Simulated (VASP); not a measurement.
These are PBEsol GGA, VASP's PBE PAW potentials (set 64) (plane waves; VASP) values and carry that method's errors.

Input for VASP

INCAR:
```
IBRION=2   # conjugate gradients
EDIFFG=-0.02   # ionic stop
GGA=PS
NSW=40   # most ionic steps
ISIF=3   # ions, shape and volume
ALGO=Normal
PREC=Accurate
EDIFF=1E-6   # SCF stop (eV)
SIGMA=0.05   # width (eV)
SYSTEM=HfS2
ISMEAR=0   # Gaussian
NELM=100   # most electronic steps
LREAL=.FALSE.
LCHARG=.FALSE.
ENCUT=500   # plane-wave cut-off (eV)
LWAVE=.FALSE.
LASPH=.TRUE.   # aspherical one-centre terms
LMAXMIX=6
```

### POSCAR
```
HfS2
1
    1.7943541318    -3.1079123147    -0.0000000000
    1.7943541318     3.1079123147     0.0000000000
   -0.0000000000     0.0000000000     5.9074480166
Hf S
1 2
Direct
  0.0000000000   0.0000000000   1.0000000000
  0.3333330000   0.6666670000   0.2447732326
  0.6666670000   0.3333330000   0.7552267674
```

**KPOINTS**
```
kpoints
0
G
7 7 4
0 0 0
```

POTCAR, in this order: Hf_pv S (PBE.64 set). Program: vasp_std.

What VASP printed:

**OSZICAR**
```
       N       E                     dE             d eps       ncg     rms          rms(c)
DAV:   1     0.919635339050E+02    0.91964E+02   -0.11034E+04   840   0.127E+03
DAV:   2    -0.201497704226E+02   -0.11211E+03   -0.10967E+03  1085   0.259E+02
DAV:   3    -0.256146134370E+02   -0.54648E+01   -0.54536E+01  1176   0.513E+01
DAV:   4    -0.256801384809E+02   -0.65525E-01   -0.65510E-01  1107   0.653E+00
DAV:   5    -0.256816404339E+02   -0.15020E-02   -0.15018E-02  1213   0.901E-01    0.527E+01
DAV:   6    -0.241830570700E+02    0.14986E+01   -0.48405E+00  1008   0.112E+01    0.383E+01
DAV:   7    -0.241221064655E+02    0.60951E-01   -0.17119E+00  1120   0.827E+00    0.335E+00
DAV:   8    -0.240634173665E+02    0.58689E-01   -0.27207E-01  1022   0.340E+00    0.195E+00
DAV:   9    -0.240604534500E+02    0.29639E-02   -0.32886E-02  1164   0.115E+00    0.818E-01
DAV:  10    -0.240604709600E+02   -0.17510E-04   -0.28679E-03  1141   0.320E-01    0.338E-01
DAV:  11    -0.240605502032E+02   -0.79243E-04   -0.67264E-04  1099   0.154E-01    0.418E-01
DAV:  12    -0.240604918101E+02    0.58393E-04   -0.22815E-04  1029   0.849E-02    0.611E-02
DAV:  13    -0.240604931813E+02   -0.13712E-05   -0.10865E-05  1243   0.245E-02    0.506E-03
DAV:  14    -0.240604933724E+02   -0.19106E-06   -0.57792E-07   784   0.541E-03
   1 F= -.24060493E+02 E0= -.24060493E+02  d E =-.240605E+02
```

OUTCAR:
```
------------------------ aborting loop because EDIFF is reached ----------------------------------------
  FORCE on cell =-STRESS in cart. coord.  units (eV):
  Direction    XX          YY          ZZ          XY          YZ          ZX
  --------------------------------------------------------------------------------------
  Total        0.0118858      0.0118858      0.0328133      0.0000000     -0.0000000      0.0000000
  in kB        0.2890233      0.2890233      0.7979098      0.0000000     -0.0000000      0.0000000
  external PRESSURE =       0.4586521 kB  Pullay stress =       0.0000000 kB
  volume of cell :       65.89
      direct lattice vectors                 reciprocal lattice vectors
     1.794354132 -3.107912315  0.000000000     0.278651795 -0.160879700  0.000000000
     1.794354132  3.107912315  0.000000000     0.278651795  0.160879700  0.000000000
     0.000000000  0.000000000  5.907448017     0.000000000  0.000000000  0.169277833
  FREE ENERGIE OF THE ION-ELECTRON SYSTEM (eV)
  ---------------------------------------------------
  free  energy   TOTEN  =       -24.0604933724 eV

  energy  without entropy=      -24.0604933724  energy(sigma->0) =      -24.06049337

 reached required accuracy - stopping structural energy minimisation
```
(Selected blocks of OUTCAR.)

Without a dispersion term in the relaxation, distances and binding between the weakly bound layers, chains or molecules are unreliable, and so is what depends on them.

The compound is HfS2 in the 1T layered structure. It was relaxed first.
